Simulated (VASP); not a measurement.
Computed with PBE GGA, VASP's PBE PAW potentials (set 64) (plane waves; VASP 6.6.1).

VASP ran on this input.

**INCAR**
```
NSW = 70   # most ionic steps
SYSTEM = Al slab of Si/Al
SYMPREC = 1E-4
IBRION = 2   # conjugate gradients
LASPH = T   # aspherical one-centre terms
LCHARG = F
PREC = Normal
IDIPOL = 3
ISIF = 2
DIPOL = 0.5 0.5 0.5
ALGO = Normal   # blocked Davidson
LDIPOL = T
EDIFF = 1E-5
LWAVE = T
LREAL = Auto
NELMIN = 4
ISMEAR = 1   # Methfessel-Paxton
ENCUT = 350   # plane-wave cut-off (eV)
GGA = PE   # PBE
SIGMA = 0.1   # width (eV)
EDIFFG = -0.03
NELM = 100   # most electronic steps
```

**KPOINTS**
```
Automatic mesh
0
Gamma
4 4 1
0 0 0
```

File POSCAR:
```
Al slab of Si/Al
1
    7.6805940000     0.0000000000     0.0000000000
   -3.8402970000     6.6515890000     0.0000000000
    0.0000000000     0.0000000000    22.0148060000
Al
28
Direct
  0.0000000000   0.0000000000   0.3406800000
  0.2380950000   0.0476190000   0.4468930000
  0.1904760000   0.2380950000   0.5531070000
  0.0000000000   0.0000000000   0.6593200000
  0.1428570000   0.4285710000   0.3406800000
  0.3809520000   0.4761900000   0.4468930000
  0.3333330000   0.6666670000   0.5531070000
  0.1428570000   0.4285710000   0.6593200000
  0.2857140000   0.8571430000   0.3406800000
  0.5238100000   0.9047620000   0.4468930000
  0.4761900000   0.0952380000   0.5531070000
  0.2857140000   0.8571430000   0.6593200000
  0.4285710000   0.2857140000   0.3406800000
  0.6666670000   0.3333330000   0.4468930000
  0.6190480000   0.5238100000   0.5531070000
  0.4285710000   0.2857140000   0.6593200000
  0.5714290000   0.7142860000   0.3406800000
  0.8095240000   0.7619050000   0.4468930000
  0.7619050000   0.9523810000   0.5531070000
  0.5714290000   0.7142860000   0.6593200000
  0.7142860000   0.1428570000   0.3406800000
  0.9523810000   0.1904760000   0.4468930000
  0.9047620000   0.3809520000   0.5531070000
  0.7142860000   0.1428570000   0.6593200000
  0.8571430000   0.5714290000   0.3406800000
  0.0952380000   0.6190480000   0.4468930000
  0.0476190000   0.8095240000   0.5531070000
  0.8571430000   0.5714290000   0.6593200000
```

POTCAR, in this order: Al (PBE.64 set). Program: vasp_std.

Output of the run:

OSZICAR:
```
...
DAV:   9    -0.990601396228E+02    0.76895E-02   -0.60551E-02   719   0.695E-01    0.389E-01
DAV:  10    -0.990536546011E+02    0.64850E-02   -0.86291E-03   568   0.283E-01    0.159E-01
DAV:  11    -0.990521268744E+02    0.15277E-02   -0.62437E-03   520   0.181E-01    0.747E-02
DAV:  12    -0.990526643590E+02   -0.53748E-03   -0.51016E-03   536   0.147E-01    0.465E-02
DAV:  13    -0.990533220635E+02   -0.65770E-03   -0.98031E-04   560   0.857E-02    0.210E-02
DAV:  14    -0.990535998145E+02   -0.27775E-03   -0.28389E-04   568   0.377E-02    0.171E-02
DAV:  15    -0.990541722189E+02   -0.57240E-03   -0.11913E-04   496   0.249E-02    0.902E-03
DAV:  16    -0.990543862950E+02   -0.21408E-03   -0.20403E-04   470   0.175E-02    0.638E-03
DAV:  17    -0.990549366099E+02   -0.55031E-03   -0.55913E-05   432   0.121E-02    0.340E-03
DAV:  18    -0.990553422643E+02   -0.40565E-03   -0.89868E-05   398   0.976E-03    0.181E-03
DAV:  19    -0.990553794752E+02   -0.37211E-04   -0.32350E-06   391   0.346E-03    0.959E-04
DAV:  20    -0.990553931208E+02   -0.13646E-04   -0.13598E-06   349   0.230E-03    0.418E-04
DAV:  21    -0.990553945105E+02   -0.13896E-05   -0.23984E-07   282   0.157E-03
   1 F= -.99055395E+02 E0= -.99055752E+02  d E =-.990554E+02
       N       E                     dE             d eps       ncg     rms          rms(c)
DAV:   1    -0.991214518866E+02   -0.66059E-01   -0.73298E-01   498   0.263E+00    0.268E-01
DAV:   2    -0.991207860500E+02    0.66584E-03   -0.46768E-02   542   0.746E-01    0.148E-01
DAV:   3    -0.991204393541E+02    0.34670E-03   -0.37211E-03   620   0.204E-01    0.824E-02
DAV:   4    -0.991203823207E+02    0.57033E-04   -0.47711E-04   576   0.648E-02    0.676E-02
DAV:   5    -0.991203822492E+02    0.71506E-07   -0.91432E-05   603   0.284E-02
   2 F= -.99120382E+02 E0= -.99118668E+02  d E =-.649877E-01
       N       E                     dE             d eps       ncg     rms          rms(c)
DAV:   1    -0.991516611132E+02   -0.31279E-01   -0.10921E+00   498   0.321E+00    0.331E-01
DAV:   2    -0.991504001788E+02    0.12609E-02   -0.74221E-02   550   0.935E-01    0.195E-01
DAV:   3    -0.991496473882E+02    0.75279E-03   -0.65964E-03   613   0.275E-01    0.989E-02
DAV:   4    -0.991495585485E+02    0.88840E-04   -0.86960E-04   591   0.876E-02    0.860E-02
DAV:   5    -0.991495673938E+02   -0.88453E-05   -0.14845E-04   661   0.370E-02    0.444E-02
DAV:   6    -0.991495560121E+02    0.11382E-04   -0.93634E-05   445   0.278E-02    0.958E-03
DAV:   7    -0.991495594854E+02   -0.34733E-05   -0.13693E-05   265   0.122E-02
   3 F= -.99149559E+02 E0= -.99144903E+02  d E =-.941650E-01
       N       E                     dE             d eps       ncg     rms          rms(c)
DAV:   1    -0.991543068918E+02   -0.47509E-02   -0.31232E-02   513   0.585E-01    0.636E-02
DAV:   2    -0.991541866818E+02    0.12021E-03   -0.20345E-03   550   0.157E-01    0.281E-02
DAV:   3    -0.991541716188E+02    0.15063E-04   -0.22148E-04   542   0.585E-02    0.133E-02
DAV:   4    -0.991541801542E+02   -0.85354E-05   -0.45351E-05   502   0.227E-02
   4 F= -.99154180E+02 E0= -.99148653E+02  d E =-.462067E-02
       N       E                     dE             d eps       ncg     rms          rms(c)
DAV:   1    -0.991688228136E+02   -0.14651E-01   -0.29978E-01   497   0.176E+00    0.196E-01
DAV:   2    -0.991676636346E+02    0.11592E-02   -0.20067E-02   549   0.482E-01    0.910E-02
DAV:   3    -0.991674315601E+02    0.23207E-03   -0.22890E-03   532   0.181E-01    0.444E-02
DAV:   4    -0.991674899240E+02   -0.58364E-04   -0.47319E-04   704   0.701E-02    0.438E-02
DAV:   5    -0.991674921064E+02   -0.21824E-05   -0.19660E-05   372   0.158E-02
   5 F= -.99167492E+02 E0= -.99159702E+02  d E =-.179326E-01
       N       E                     dE             d eps       ncg     rms          rms(c)
DAV:   1    -0.992015375311E+02   -0.34048E-01   -0.11265E+00   497   0.351E+00    0.411E-01
DAV:   2    -0.991960960678E+02    0.54415E-02   -0.70876E-02   532   0.929E-01    0.155E-01
DAV:   3    -0.991961303106E+02   -0.34243E-04   -0.63494E-03   559   0.314E-01    0.868E-02
DAV:   4    -0.991962428063E+02   -0.11250E-03   -0.13317E-03   670   0.116E-01    0.724E-02
DAV:   5    -0.991962693259E+02   -0.26520E-04   -0.13745E-04   573   0.364E-02    0.560E-02
DAV:   6    -0.991963002670E+02   -0.30941E-04   -0.92940E-05   501   0.323E-02    0.154E-02
DAV:   7    -0.991962981894E+02    0.20776E-05   -0.16169E-05   364   0.143E-02
   6 F= -.99196298E+02 E0= -.99188187E+02  d E =-.467387E-01
       N       E                     dE             d eps       ncg     rms          rms(c)
DAV:   1    -0.992373125864E+02   -0.41012E-01   -0.45099E+00   505   0.705E+00    0.730E-01
DAV:   2    -0.992399003920E+02   -0.25878E-02   -0.19017E-01   531   0.160E+00    0.265E-01
DAV:   3    -0.992412406760E+02   -0.13403E-02   -0.17976E-02   632   0.439E-01    0.256E-01
DAV:   4    -0.992414287691E+02   -0.18809E-03   -0.16471E-03   590   0.143E-01    0.118E-01
DAV:   5    -0.992414706355E+02   -0.41866E-04   -0.15652E-03   550   0.108E-01    0.240E-02
DAV:   6    -0.992414646583E+02    0.59771E-05   -0.15925E-04   558   0.445E-02    0.111E-02
DAV:   7    -0.992414838857E+02   -0.19227E-04   -0.36612E-05   501   0.184E-02    0.366E-03
DAV:   8    -0.992414900705E+02   -0.61847E-05   -0.56467E-06   314   0.830E-03
   7 F= -.99241490E+02 E0= -.99242342E+02  d E =-.919306E-01
       N       E                     dE             d eps       ncg     rms          rms(c)
DAV:   1    -0.992405056007E+02    0.97829E-03   -0.32930E-01   513   0.189E+00    0.194E-01
DAV:   2    -0.992411839541E+02   -0.67835E-03   -0.12838E-02   548   0.410E-01    0.672E-02
DAV:   3    -0.992412656334E+02   -0.81679E-04   -0.10048E-03   671   0.107E-01    0.731E-02
DAV:   4    -0.992412871412E+02   -0.21508E-04   -0.82701E-05   548   0.303E-02    0.324E-02
DAV:   5    -0.992412927558E+02   -0.56146E-05   -0.70512E-05   428   0.251E-02
   8 F= -.99241293E+02 E0= -.99243969E+02  d E =-.917333E-01
       N       E                     dE             d eps       ncg     rms          rms(c)
DAV:   1    -0.992421447502E+02   -0.85761E-03   -0.90246E-02   513   0.993E-01    0.964E-02
DAV:   2    -0.992423061751E+02   -0.16142E-03   -0.35135E-03   540   0.213E-01    0.346E-02
DAV:   3    -0.992423264295E+02   -0.20254E-04   -0.27826E-04   655   0.562E-02    0.363E-02
DAV:   4    -0.992423277888E+02   -0.13593E-05   -0.24787E-05   444   0.173E-02
   9 F= -.99242328E+02 E0= -.99244090E+02  d E =-.927683E-01
       N       E                     dE             d eps       ncg     rms          rms(c)
DAV:   1    -0.992330212073E+02    0.93052E-02   -0.66216E-01   464   0.248E+00    0.207E-01
DAV:   2    -0.992335216047E+02   -0.50040E-03   -0.37525E-02   532   0.655E-01    0.102E-01
DAV:   3    -0.992332601820E+02    0.26142E-03   -0.24865E-03   630   0.168E-01    0.773E-02
DAV:   4    -0.992332187632E+02    0.41419E-04   -0.23734E-04   607   0.510E-02    0.549E-02
DAV:   5    -0.992332067606E+02    0.12003E-04   -0.74403E-05   556   0.246E-02    0.907E-03
DAV:   6    -0.992332066014E+02    0.15920E-06   -0.96972E-06   306   0.112E-02
  10 F= -.99233207E+02 E0= -.99236238E+02  d E =0.912119E-02
       N       E                     dE             d eps       ncg     rms          rms(c)
DAV:   1    -0.992433522076E+02   -0.10145E-01   -0.37565E-01   464   0.187E+00    0.157E-01
DAV:   2    -0.992436225461E+02   -0.27034E-03   -0.21613E-02   530   0.494E-01    0.766E-02
DAV:   3    -0.992434739119E+02    0.14863E-03   -0.14556E-03   631   0.127E-01    0.593E-02
DAV:   4    -0.992434519292E+02    0.21983E-04   -0.12836E-04   596   0.378E-02    0.405E-02
DAV:   5    -0.992434426735E+02    0.92557E-05   -0.43106E-05   474   0.186E-02
  11 F= -.99243443E+02 E0= -.99245510E+02  d E =-.111488E-02
```

File OUTCAR:
```
------------------------ aborting loop because EDIFF is reached ----------------------------------------
  FORCE on cell =-STRESS in cart. coord.  units (eV):
  Direction    XX          YY          ZZ          XY          YZ          ZX
  --------------------------------------------------------------------------------------
  Total       -9.1274540     -9.1274526     -0.1884839     -0.0000000     -0.0000000      0.0000000
  in kB      -13.0024490    -13.0024469     -0.2685034     -0.0000001     -0.0000000      0.0000000
  external PRESSURE =      -8.7577998 kB  Pullay stress =       0.0000000 kB
  volume of cell :     1124.70
      direct lattice vectors                 reciprocal lattice vectors
     7.680594000  0.000000000  0.000000000     0.130198263  0.075170008  0.000000000
    -3.840297000  6.651589000  0.000000000     0.000000000  0.150340016  0.000000000
     0.000000000  0.000000000 22.014806000     0.000000000  0.000000000  0.045423975
 POSITION                                       TOTAL-FORCE (eV/Angst)
 -----------------------------------------------------------------------------------
     -0.00000      0.00000      7.59576         0.000000     -0.000000     -0.000346
      1.64584      0.31674      9.91397         0.000000      0.000000     -0.001388
      0.54861      1.58371     12.10084        -0.000000     -0.000000      0.001388
      0.00000      0.00000     14.41905        -0.000000      0.000000      0.000346
     -0.54861      2.85068      7.59576         0.000000     -0.000000     -0.000346
      1.09723      3.16742      9.91397         0.000000      0.000000     -0.001388
     -0.00000      4.43439     12.10084         0.000000     -0.000000      0.001388
     -0.54861      2.85068     14.41905        -0.000000      0.000000      0.000346
     -1.09723      5.70136      7.59576        -0.000000     -0.000000     -0.000346
      0.54862      6.01810      9.91397         0.000000     -0.000000     -0.001388
      3.29168      0.63348     12.10084        -0.000000     -0.000000      0.001388
     -1.09723      5.70136     14.41905         0.000000      0.000000      0.000346
      2.19445      1.90045      7.59576         0.000000     -0.000000     -0.000346
      3.84030      2.21719      9.91397         0.000000      0.000000     -0.001388
      2.74307      3.48417     12.10084        -0.000000      0.000000      0.001388
      2.19445      1.90045     14.41905        -0.000000      0.000000      0.000346
      1.64584      4.75114      7.59576        -0.000000     -0.000000     -0.000346
      3.29168      5.06788      9.91397         0.000000     -0.000000     -0.001388
      2.19446      6.33485     12.10084         0.000000      0.000000      0.001388
      1.64584      4.75114     14.41905         0.000000      0.000000      0.000346
      4.93753      0.95023      7.59576         0.000000      0.000000     -0.000346
      6.58337      1.26697      9.91397        -0.000000      0.000000     -0.001388
      5.48614      2.53394     12.10084        -0.000000     -0.000000      0.001388
      4.93753      0.95023     14.41905        -0.000000      0.000000      0.000346
      4.38891      3.80091      7.59576        -0.000000     -0.000000     -0.000346
     -1.64584      4.11765      9.91397        -0.000000      0.000000     -0.001388
     -2.74307      5.38462     12.10084        -0.000000      0.000000      0.001388
      4.38891      3.80091     14.41905         0.000000     -0.000000      0.000346
 -----------------------------------------------------------------------------------
    total drift:                               -0.000000     -0.000000     -0.000000
  FREE ENERGIE OF THE ION-ELECTRON SYSTEM (eV)
  ---------------------------------------------------
  free  energy   TOTEN  =       -99.2434426735 eV

  energy  without entropy=      -99.2496440457  energy(sigma->0) =      -99.24550980

 reached required accuracy - stopping structural energy minimisation
```
(Selected blocks of OUTCAR.)

### CONTCAR
```
Al slab of Si/Al
   1.00000000000000
     7.6805940000000001    0.0000000000000000    0.0000000000000000
    -3.8402970000000001    6.6515890000000004    0.0000000000000000
     0.0000000000000000    0.0000000000000000   22.0148060000000001
  Al
    28
Direct
     0.0000000000000000    0.0000000000000000    0.3450296011208472
     0.2380950000000013    0.0476189999999974    0.4503318373269655
     0.1904759999999968    0.2380950000000013    0.5496681626730345
     0.0000000000000000    0.0000000000000000    0.6549703988791528
     0.1428569999999993    0.4285709999999980    0.3450296011208472
     0.3809520000000006    0.4761900000000026    0.4503318373269655
     0.3333330000000032    0.6666669999999968    0.5496681626730345
     0.1428569999999993    0.4285709999999980    0.6549703988791528
     0.2857139999999987    0.8571430000000007    0.3450296011208472
     0.5238099999999974    0.9047619999999981    0.4503318373269655
     0.4761900000000026    0.0952380000000019    0.5496681626730345
     0.2857139999999987    0.8571430000000007    0.6549703988791528
     0.4285709999999980    0.2857139999999987    0.3450296011208472
     0.6666669999999968    0.3333330000000032    0.4503318373269655
     0.6190479999999994    0.5238099999999974    0.5496681626730345
     0.4285709999999980    0.2857139999999987    0.6549703988791528
     0.5714290000000020    0.7142860000000013    0.3450296011208472
     0.8095240000000032    0.7619049999999987    0.4503318373269655
     0.7619049999999987    0.9523810000000026    0.5496681626730345
     0.5714290000000020    0.7142860000000013    0.6549703988791528
     0.7142860000000013    0.1428569999999993    0.3450296011208472
     0.9523810000000026    0.1904759999999968    0.4503318373269655
     0.9047619999999981    0.3809520000000006    0.5496681626730345
     0.7142860000000013    0.1428569999999993    0.6549703988791528
     0.8571430000000007    0.5714290000000020    0.3450296011208472
     0.0952380000000019    0.6190479999999994    0.4503318373269655
     0.0476189999999974    0.8095240000000032    0.5496681626730345
     0.8571430000000007    0.5714290000000020    0.6549703988791528
```

The cell is a thin slab with vacuum, built from Al (fcc) and stretched in plane to fit silicon for a Si/Al contact. The cell was held fixed while the atoms relaxed, so the in-plane stress remains and the energy is that of a strained slab.
